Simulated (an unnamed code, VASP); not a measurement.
## NaH20BrO10 (box of 20 H2O and 2 Na and 2 Br): VASP beside the unnamed code

One calculation is typed for both programs; each brings its own data sets. How far apart do they land? The cell is taken from a series of runs on this material, whose earlier steps may have relaxed, scaled, displaced or heated it; both programs get it as it stands.

Main program and level: unnamed code; plane waves, with VASP 6.6.1 beside it; HSE06.

## 1. The structure

The cell holds 64 atoms: 20 O, 40 H, 2 Na and 2 Br. Cell: a = 9.372 Å, b = 9.372 Å, c = 9.372 Å, α = 90.0°, β = 90.0°, γ = 90.0°. As first built, before any earlier steps moved the atoms or strained the cell (in the runner's words): 20 H2O and 2 Na and 2 Br set on a grid with random turns in a cube of 9.372 A (1.142 g/cm^3); not equilibrated.

## 2. VASP: single point, HSE06

A single point takes one fixed geometry, so differences don't come from the geometry; what else differs is listed under the comparison.

Lines of VASP's logs that name or quote its potential files are left out.

The run reads the wave functions of an earlier VASP run, which isn't shown here.

The input, INCAR:

```
SYSTEM = NaH20BrO10
PREC = Accurate
ENCUT = 520
EDIFF = 1E-06
NELM = 100
ISMEAR = 0
SIGMA = 0.01
LREAL = Auto
ALGO = Normal
LHFCALC = .TRUE.
AEXX = 0.25
GGA = PE
HFSCREEN = 0.208
LASPH = .TRUE.
NBANDS = 138
PRECFOCK = Fast
LORBIT = 11
LWAVE = .FALSE.
LCHARG = .FALSE.
ISIF = 2
```

The input, POSCAR:

```
NaH20BrO10
1.0
    9.3720000000      0.0000000000      0.0000000000
    0.0000000000      9.3720000000      0.0000000000
    0.0000000000      0.0000000000      9.3720000000
O H Na Br
20 40 2 2
Direct
    0.3329710000      0.0685900000      0.5759450000
    0.7845710000      0.5736080000      0.0438780000
    0.3362570000      0.7385790000      0.6769340000
    0.6384580000      0.2857200000      0.1832880000
    0.5348740000      0.8808520000      0.4917300000
    0.0725320000      0.9522090000      0.5900250000
    0.1683840000      0.5589800000      0.1935780000
    0.5087040000      0.7638980000      0.2284900000
    0.7470400000      0.7423510000      0.5938720000
    0.4402670000      0.3196690000      0.5050580000
    0.6828920000      0.5312670000      0.7791780000
    0.8948260000      0.1741900000      0.5323960000
    0.6209280000      0.1252420000      0.9450940000
    0.6470610000      0.1482740000      0.4276350000
    0.1489690000      0.8076740000      0.0441270000
    0.8120140000      0.2762270000      0.7893570000
    0.4049660000      0.4648070000      0.7407750000
    0.3547760000      0.0721600000      0.8570990000
    0.4408540000      0.4788860000      0.2660910000
    0.9798560000      0.7425200000      0.3984320000
    0.4099130000      0.0020000000      0.5437870000
    0.3562330000      0.1651330000      0.5353120000
    0.7417520000      0.5692880000      0.9461940000
    0.8017790000      0.6754340000      0.0630250000
    0.3620330000      0.6372680000      0.6951250000
    0.4084000000      0.7769550000      0.6109930000
    0.6399150000      0.2196920000      0.2687480000
    0.6190400000      0.2247530000      0.0977250000
    0.6215870000      0.8261780000      0.5334820000
    0.5174980000      0.8376450000      0.3960160000
    0.1663710000      0.9941370000      0.5619760000
    0.0522940000      0.8739600000      0.5214560000
    0.1453660000      0.4902470000      0.1161450000
    0.2656560000      0.5259740000      0.2231370000
    0.6011250000      0.7983220000      0.1878910000
    0.4339120000      0.8012370000      0.1663890000
    0.8275780000      0.7198430000      0.5303410000
    0.7281570000      0.6585000000      0.6574920000
    0.4311220000      0.3862760000      0.4215580000
    0.5306500000      0.2630220000      0.4855810000
    0.5790800000      0.5069850000      0.7771730000
    0.7333770000      0.4370130000      0.7733260000
    0.8691190000      0.2109450000      0.6288190000
    0.9559450000      0.0884020000      0.5506800000
    0.5215950000      0.1004320000      0.9100820000
    0.6657280000      0.0375660000      0.9829780000
    0.7505900000      0.1519400000      0.4680730000
    0.6132010000      0.0488060000      0.4430030000
    0.1591640000      0.7151060000      0.0959460000
    0.0571780000      0.8459090000      0.0777080000
    0.9037970000      0.2812930000      0.8424530000
    0.7451280000      0.2121960000      0.8432660000
    0.4147020000      0.4036170000      0.6518800000
    0.3305390000      0.4225300000      0.8010400000
    0.2903320000      0.1465600000      0.8955610000
    0.3516130000      0.0831560000      0.7497780000
    0.4835900000      0.5751910000      0.2557480000
    0.5092820000      0.4107170000      0.2187280000
    0.0426590000      0.6740630000      0.3496920000
    0.9313650000      0.7948660000      0.3200820000
    0.1882740000      0.8698740000      0.8114370000
    0.8654720000      0.3748210000      0.1408500000
    0.8117540000      0.9057430000      0.1378500000
    0.1150580000      0.3147560000      0.9535070000
```

The input, KPOINTS:

```
Automatic mesh
0
Gamma
1 1 1
0 0 0
```

PAW data sets: O, H, Na_pv and Br (PBE family, release 64).

Run with:

```console
export OMP_NUM_THREADS=3
mpirun -np 1 vasp_gam
```

Log:

```text
[banner, memory and clock lines left out]
running    1 mpi-ranks, on    1 nodes
[...]
Offloading initialized ...    1 GPUs detected
[...]
LDA part: xc-table for (Slater+PW92), standard interpolation
 found WAVECAR, reading the header
 POSCAR, INCAR and KPOINTS ok, starting setup
[...]
reading WAVECAR
 the WAVECAR file was read successfully
 initial charge from wavefunction
 entering main loop
       N       E                     dE             d eps       ncg     rms          rms(c)
DAV:   1    -0.372927038266E+03   -0.37293E+03   -0.39036E+00   320   0.749E+00    0.150E+00
DAV:   2    -0.372987970903E+03   -0.60933E-01   -0.39314E-01   368   0.186E+00    0.109E+00
DAV:   3    -0.372975657275E+03    0.12314E-01   -0.17090E-02   344   0.383E-01    0.670E-01
DAV:   4    -0.372972027536E+03    0.36297E-02   -0.50776E-03   336   0.185E-01    0.421E-01
[...]
DAV:  14    -0.372969900398E+03    0.20552E-05   -0.37571E-07   224   0.249E-03    0.292E-03
DAV:  15    -0.372969899172E+03    0.12258E-05   -0.22720E-07   216   0.197E-03    0.203E-03
DAV:  16    -0.372969898439E+03    0.73284E-06   -0.15105E-07   224   0.153E-03
   1 F= -.37296990E+03 E0= -.37296990E+03  d E =-.287768E-37
```

From OUTCAR (step 2):

```text
  Total      -10.7209334     -8.2572053     -7.3145853      1.8199700      1.2636440      0.6500530
  in kB      -20.8663430    -16.0711452    -14.2365072      3.5422400      2.4594527      1.2652096
  external PRESSURE =     -17.0579985 kB  Pullay stress =       0.0000000 kB

 POSITION                                       TOTAL-FORCE (eV/Angst)
 -----------------------------------------------------------------------------------
      3.12060      0.64283      5.39776         0.653429      0.222891     -0.505733
      7.35300      5.37585      0.41122        -0.147292      0.573418     -0.475401
      3.15140      6.92196      6.34423         0.576334     -0.397109     -0.281717
      5.98363      2.67777      1.71778        -0.076515     -0.815714     -0.018283
      5.01284      8.25534      4.60849         0.414693     -0.633438     -0.367596
      0.67977      8.92410      5.52971         0.486701     -0.277596     -0.579132
      1.57809      5.23876      1.81421         0.456820     -0.670110     -0.272623
      4.76757      7.15925      2.14141         0.146274      0.444688     -0.653779
      7.00126      6.95731      5.56577         0.343723     -0.663841      0.014276
      4.12618      2.99594      4.73340         0.521094      0.114124     -0.683509
      6.40006      4.97903      7.30246        -0.357600     -0.762215     -0.068858
      8.38631      1.63251      4.98962         0.220239     -0.321729      0.679410
      5.81934      1.17377      8.85742        -0.391120     -0.735657     -0.020822
      6.06426      1.38962      4.00780         0.404797     -0.652655      0.361848
[...]
-----------------------------------------------------------------------------------
    total drift:                               -0.013135      0.028999     -0.013622

  FREE ENERGIE OF THE ION-ELECTRON SYSTEM (eV)
  ---------------------------------------------------
  free  energy   TOTEN  =      -372.9698984394 eV

  energy  without entropy=     -372.9698984394  energy(sigma->0) =     -372.96989844

[... 3 further parts left out ...]
[key lines of the parts left out:]
E-fermi :  -4.2016
```

The k-mesh is coarse for exact exchange; levels may shift by about 0.1 eV on a finer one.

## 3. The unnamed code: single point, HSE06

The unnamed code runs on its default PAW (the set named soft_2) files.

The same cell, functional and mesh now go to the unnamed code, which takes its cutoff from its data sets.

The input, input.yaml:

```yaml
crystal:
  lattice:
    - [9.372, 0.0, 0.0]
    - [0.0, 9.372, 0.0]
    - [0.0, 0.0, 9.372]
  atoms:
    - { symbol: O, position: [0.33297113654240373, 0.06858963941225998, 0.5759449150733714] }
    - { symbol: H, position: [0.4099125653696152, 0.002000493959158971, 0.5437872126488797] }
    - { symbol: H, position: [0.3562325712826113, 0.16513273813471813, 0.5353116406398237] }
    - { symbol: O, position: [0.7845706935156043, 0.573607910655546, 0.043877826693750815] }
    - { symbol: H, position: [0.7417523586567281, 0.5692883677846559, -0.05380625882911147] }
    - { symbol: H, position: [0.8017787176509293, 0.6754342624860755, 0.06302508110200263] }
    - { symbol: O, position: [0.33625651908891235, 0.7385787988866862, 0.676933838011652] }
    - { symbol: H, position: [0.3620325534449227, 0.6372675840093236, 0.6951250844113768] }
    - { symbol: H, position: [0.4084002598321277, 0.776955280899709, 0.6109931151702102] }
    - { symbol: O, position: [0.638458454373867, 0.2857200052366592, 0.1832875622168152] }
    - { symbol: H, position: [0.6399153673477571, 0.21969165486929568, 0.268747727270475] }
    - { symbol: H, position: [0.6190399007107309, 0.22475275256533478, 0.09772535326107884] }
    - { symbol: O, position: [0.534873996511907, 0.8808517501668714, 0.49172985470731867] }
    - { symbol: H, position: [0.6215869934242342, 0.8261776151909233, 0.5334815455816848] }
    - { symbol: H, position: [0.517498407466454, 0.8376448631533996, 0.3960160004465633] }
    - { symbol: O, position: [0.07253176075068189, 0.9522090615612, 0.5900246103335781] }
    - { symbol: H, position: [0.16637066230201217, 0.9941367232726394, 0.5619763446611215] }
    - { symbol: H, position: [0.05229393259280677, 0.8739598697519221, 0.5214563687779837] }
    - { symbol: O, position: [0.1683839203953028, 0.558980452705947, 0.19357785148628473] }
    - { symbol: H, position: [0.14536561599335007, 0.49024739394784483, 0.11614524539418078] }
    - { symbol: H, position: [0.2656564180524099, 0.5259737239236236, 0.22313732537399134] }
    - { symbol: O, position: [0.5087041136198356, 0.7638980236884574, 0.22849009495956615] }
    - { symbol: H, position: [0.6011250316673136, 0.7983223496953221, 0.1878912678443099] }
    - { symbol: H, position: [0.4339118843021951, 0.8012374616144031, 0.16638905722848155] }
    - { symbol: O, position: [0.7470404230325616, 0.7423513080330623, 0.5938721179761688] }
    - { symbol: H, position: [0.8275779812235929, 0.7198428761168025, 0.5303410433743532] }
    - { symbol: H, position: [0.7281565185925511, 0.6585001667781664, 0.6574924867416443] }
    - { symbol: O, position: [0.44026749257133574, 0.3196689645440724, 0.5050582244245923] }
    - { symbol: H, position: [0.431121867445197, 0.38627607618394055, 0.42155762251111834] }
    - { symbol: H, position: [0.5306496046199878, 0.2630217929875282, 0.48558101081815447] }
    - { symbol: O, position: [0.682892245532426, 0.5312666692366175, 0.7791779541419709] }
    - { symbol: H, position: [0.5790802140121872, 0.5069853491938937, 0.7771727973136768] }
    - { symbol: H, position: [0.7333774317576345, 0.4370125857357912, 0.7733259593292707] }
    - { symbol: O, position: [0.8948264978999046, 0.17418969287934097, 0.532395551361984] }
    - { symbol: H, position: [0.869119400785621, 0.2109448708711139, 0.6288186594527178] }
    - { symbol: H, position: [0.955944790522854, 0.08840208134489864, 0.5506804995829908] }
    - { symbol: O, position: [0.6209278781178053, 0.12524184537170077, 0.9450936865271332] }
    - { symbol: H, position: [0.5215951216589022, 0.10043240651756441, 0.910082121779972] }
    - { symbol: H, position: [0.6657283279724554, 0.037565729686291995, 0.9829777073910333] }
    - { symbol: O, position: [0.6470612950610526, 0.1482737228869412, 0.42763457475014394] }
    - { symbol: H, position: [0.7505897652883925, 0.1519401634839512, 0.4680731137451403] }
    - { symbol: H, position: [0.6132008320251638, 0.04880640142804093, 0.4430034839103622] }
    - { symbol: O, position: [0.14896867365188188, 0.8076737189199602, 0.04412743175635904] }
    - { symbol: H, position: [0.15916424020786749, 0.7151064771118252, 0.09594582054435521] }
    - { symbol: H, position: [0.05717826547083344, 0.845908886225848, 0.07770806540711121] }
    - { symbol: O, position: [0.8120140218370668, 0.27622673036916506, 0.7893571536202564] }
    - { symbol: H, position: [0.9037971080494465, 0.2812929215439772, 0.8424533929036934] }
    - { symbol: H, position: [0.7451282961137589, 0.2121960577662709, 0.8432657232489439] }
    - { symbol: O, position: [0.40496575026263326, 0.46480736010081547, 0.7407747575926106] }
    - { symbol: H, position: [0.41470208964235206, 0.4036174810673642, 0.6518803084126417] }
    - { symbol: H, position: [0.3305390418844781, 0.42253010919329187, 0.8010397314987262] }
    - { symbol: O, position: [0.3547760981804683, 0.07215969028763225, 0.8570994400300269] }
    - { symbol: H, position: [0.29033242907830625, 0.14656035834620101, 0.8955609995684822] }
    - { symbol: H, position: [0.3516129731218791, 0.08315554768143918, 0.7497776594190126] }
    - { symbol: O, position: [0.44085439138067584, 0.4788862645903687, 0.2660909356780061] }
    - { symbol: H, position: [0.4835901220294818, 0.5751908464765279, 0.2557477751896743] }
    - { symbol: H, position: [0.5092816129779326, 0.4107171044550062, 0.21872814620343584] }
    - { symbol: O, position: [-0.020144377738351604, 0.7425195680604046, 0.3984315962339881] }
    - { symbol: H, position: [0.042658688674088195, 0.6740626453742555, 0.34969154873606123] }
    - { symbol: H, position: [-0.06863502152242303, 0.7948660165122086, 0.32008176002571104] }
    - { symbol: Na, position: [0.18827353983433331, 0.8698741674019845, 0.8114373305843294] }
    - { symbol: Na, position: [0.8654722342715108, 0.3748208611723878, 0.14085036297269113] }
    - { symbol: Br, position: [0.8117542755170056, 0.9057432820698785, 0.13785028414975342] }
    - { symbol: Br, position: [0.11505824098460696, 0.3147557405882833, -0.04649306945641937] }
kpoints:
  mp_grid:
    grid: [1, 1, 1]
hamiltonian:
  xc: hse06
  dispersion: none
scf:
  occupations:
    method: fixed
output:
  forces: true
  stress: true
  eigenvalues: true
```

Run with:

```console
python study.py
```

This run, without the script's others, took 72 s on 2 threads of Intel Xeon at 2.30GHz, shared host.

## 4. Comparison

Known differences besides the potentials themselves: exact exchange at q = 0 is treated differently, which shows on coarse meshes; VASP keeps PBE cores, the unnamed code makes them for the functional; fixed occupations in the unnamed code, narrow Gaussian smearing in VASP; the data sets hold 192 valence electrons in the unnamed code (on its default PAW (the set named soft_2) files) and 188 in VASP; VASP takes a coarser grid for exact exchange (PRECFOCK = Fast); the unnamed code takes its cutoff from its data sets, VASP runs at 520 eV. Total energies have different zeros and are not compared.

The two programs side by side:

| quantity | unnamed code | VASP | difference |
| --- | --- | --- | --- |
| pressure (GPa) | -1.72 | -1.71 | -0.01 |
| gap on the k mesh (eV) | 5.610 | 5.630 | -0.020 |

Forces on 10 of the 64 atoms, those with the largest forces and the largest differences (eV/Å; atoms numbered as in POSCAR):

| atom | unnamed code x, y, z | VASP x, y, z |
| --- | --- | --- |
| O1 | 0.719, 0.237, -0.567 | 0.653, 0.223, -0.506 |
| O5 | 0.462, -0.709, -0.417 | 0.415, -0.633, -0.368 |
| O7 | 0.512, -0.756, -0.305 | 0.457, -0.670, -0.273 |
| O10 | 0.572, 0.119, -0.762 | 0.521, 0.114, -0.684 |
| O11 | -0.399, -0.841, -0.072 | -0.358, -0.762, -0.069 |
| O14 | 0.453, -0.724, 0.404 | 0.405, -0.653, 0.362 |
| O19 | 0.813, 0.201, -0.434 | 0.739, 0.162, -0.397 |
| H36 | 0.493, -0.220, 0.371 | 0.370, -0.180, 0.306 |
| H37 | -0.556, 0.120, 0.478 | -0.446, 0.134, 0.387 |
| H59 | -0.428, 0.467, 0.340 | -0.333, 0.355, 0.314 |

The forces differ by 66 meV/Å r.m.s., which is 16.6 % of the r.m.s. force of 0.399 eV/Å (both taken over all components). A gap on the mesh is an upper bound, since the band edges may lie between its points.

## 5. Outcome

* r.m.s. force difference (single point, HSE06): 17 % of the r.m.s. force

The r.m.s. force difference is 17 % of the r.m.s. force (single point, HSE06), beyond the 3 % picked in this series as the mark of a large difference. The data sets hold unlike numbers of valence electrons (192 in the unnamed code and 188 in VASP), so part of the differences may come from the potentials. What causes the difference of the single point, HSE06 pair stays open here. How closely two codes agree says nothing of how well the functional describes the real material.

[Lines on the potential files, build, host, timing and source positions are cut from VASP's logs without a mark.]

[Logs are printed without paths, hosts, clocks, repeated set-up lines and the standing remarks that a program may print on its own settings, such as how far it seeks lower states.]

[Hosts, paths, dates, database ids (printed as entryN), source tags and the programs' standing remarks are cut or masked in the printed files.]

[VASP runs that did not converge can be left out without a line of their own.]
